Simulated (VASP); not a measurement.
All values below come from LDA (Ceperley-Alder, Perdew-Zunger), VASP's LDA PAW potentials (set 64) (plane waves; VASP 6.6.1).

The input files of a VASP run:

**POSCAR**
```
Sn
1
   -0.0000000000     3.0772613853     3.0772613853
    3.0772613853    -0.0000000000     3.0772613853
    3.0772613853     3.0772613853     0.0000000000
Sn
2
Direct
  0.0000000000   0.0000000000   0.0000000000
  0.2500000000   0.2500000000   0.2500000000
```

### INCAR
```
! general
SYSTEM  = Sn
PREC    = Accurate
ENCUT   = 500   ! plane-wave cut-off (eV)
LREAL   = .FALSE.
LASPH   = .TRUE.   ! aspherical one-centre terms

! electronic loop
EDIFF   = 1E-6
NELM    = 100   ! most electronic steps
ALGO    = Normal   ! blocked Davidson
LMAXMIX = 4   ! l cut-off of mixed one-centre charges

! smearing
ISMEAR  = 0   ! Gaussian
SIGMA   = 0.05

! ions
IBRION  = 2   ! conjugate gradients
NSW     = 40   ! most ionic steps
ISIF    = 3   ! ions, shape and volume
EDIFFG  = -0.02
PSTRESS = 100

! output
LWAVE   = .FALSE.
LCHARG  = .FALSE.
```

KPOINTS:
```
Automatic mesh
0
gamma
 8 8 8
```

POTCAR, in this order: Sn_d (LDA.64 set). Program: vasp_std.

The run wrote:

OUTCAR:
```
 ion  position               nearest neighbor table
   1  0.000  0.000  0.000-   2 2.66   2 2.66   2 2.66   2 2.66
   2  0.250  0.250  0.250-   1 2.66   1 2.66   1 2.66   1 2.66
  LATTYP: Found a face centered cubic cell.
 ALAT       =     6.1545227706
 Subroutine PRICEL returns:
 Original cell was already a primitive cell.
 Subroutine GETGRP returns: Found 48 space group operations
The static configuration has the point symmetry T_d .
 The point group associated with its full space group is O_h .
The dynamic configuration has the point symmetry T_d .
 Subroutine INISYM returns: Found 48 space group operations
 Subroutine IBZKPT returns following result:
 Found     29 irreducible k-points:

 Following reciprocal coordinates:
            Coordinates               Weight
  0.000000  0.000000  0.000000      1.000000
  0.125000  0.000000  0.000000      8.000000
  0.250000  0.000000  0.000000      8.000000
  0.375000  0.000000  0.000000      8.000000
  0.500000  0.000000  0.000000      4.000000
  0.125000  0.125000  0.000000      6.000000
  0.250000  0.125000  0.000000     24.000000
  0.375000  0.125000  0.000000     24.000000
  0.500000  0.125000  0.000000     24.000000
 -0.375000  0.125000  0.000000     24.000000
 -0.250000  0.125000  0.000000     24.000000
 -0.125000  0.125000  0.000000     12.000000
  0.250000  0.250000  0.000000      6.000000
  0.375000  0.250000  0.000000     24.000000
  0.500000  0.250000  0.000000     24.000000
 -0.375000  0.250000  0.000000     24.000000
 -0.250000  0.250000  0.000000     12.000000
  0.375000  0.375000  0.000000      6.000000
  0.500000  0.375000  0.000000     24.000000
 -0.375000  0.375000  0.000000     12.000000
  0.500000  0.500000  0.000000      3.000000
  0.375000  0.250000  0.125000     24.000000
  0.500000  0.250000  0.125000     48.000000
...
```

OSZICAR:
```
       N       E                     dE             d eps       ncg     rms          rms(c)
DAV:   1     0.211394104220E+03    0.21139E+03   -0.14847E+04  1048   0.233E+03
DAV:   2     0.114018332554E+02   -0.19999E+03   -0.19777E+03  1044   0.449E+02
DAV:   3    -0.819411853404E+01   -0.19596E+02   -0.19407E+02  1176   0.148E+02
DAV:   4    -0.884400042446E+01   -0.64988E+00   -0.64928E+00  1212   0.295E+01
DAV:   5    -0.886717061041E+01   -0.23170E-01   -0.23169E-01  1388   0.509E+00    0.421E+00
DAV:   6    -0.873766016562E+01    0.12951E+00   -0.59546E-02  1120   0.274E+00    0.239E+00
DAV:   7    -0.867449017452E+01    0.63170E-01   -0.10736E-01  1106   0.290E+00    0.169E-01
DAV:   8    -0.867529316583E+01   -0.80299E-03   -0.66773E-03  1174   0.917E-01    0.734E-02
DAV:   9    -0.867538151138E+01   -0.88346E-04   -0.24471E-04  1476   0.127E-01    0.284E-02
DAV:  10    -0.867537619527E+01    0.53161E-05   -0.24843E-05  1324   0.658E-02    0.746E-03
DAV:  11    -0.867537633933E+01   -0.14405E-06   -0.12925E-06   790   0.894E-03
   1 F= -.50377962E+01 E0= -.50377830E+01  d E =-.503780E+01
```

**OUTCAR**
```
------------------------ aborting loop because EDIFF is reached ----------------------------------------
  FORCE on cell =-STRESS in cart. coord.  units (eV):
  Direction    XX          YY          ZZ          XY          YZ          ZX
  --------------------------------------------------------------------------------------
  Total        3.6159911      3.6159911      3.6159911      0.0000000      0.0000000     -0.0000000
  in kB       99.4064992     99.4064992     99.4064992      0.0000000      0.0000000     -0.0000000
  external PRESSURE =      -0.5935008 kB  Pullay stress =     100.0000000 kB
  volume of cell :       58.28
      direct lattice vectors                 reciprocal lattice vectors
     0.000000000  3.077261385  3.077261385    -0.162482135  0.162482135  0.162482135
     3.077261385  0.000000000  3.077261385     0.162482135 -0.162482135  0.162482135
     3.077261385  3.077261385  0.000000000     0.162482135  0.162482135 -0.162482135
 POSITION                                       TOTAL-FORCE (eV/Angst)
 -----------------------------------------------------------------------------------
      0.00000      0.00000      0.00000        -0.000000     -0.000000     -0.000000
      1.53863      1.53863      1.53863         0.000000      0.000000      0.000000
 -----------------------------------------------------------------------------------
    total drift:                               -0.000000      0.000000      0.000000
  FREE ENERGIE OF THE ION-ELECTRON SYSTEM (eV)
  ---------------------------------------------------
  free  energy   TOTEN  =        -8.6753763393 eV

  energy  without entropy=       -8.6753500706  energy(sigma->0) =       -8.67536320
  enthalpy is  TOTEN    =        -5.0377961601 eV   P V=        3.6375801792

 reached required accuracy - stopping structural energy minimisation
```
(Selected blocks of OUTCAR.)

The compound is Sn in the diamond structure, grey tin, stable below 13 °C at ambient pressure. It was relaxed first under an external pressure of 10 GPa, where denser phases of tin are the stable ones; the run keeps the diamond structure by symmetry.
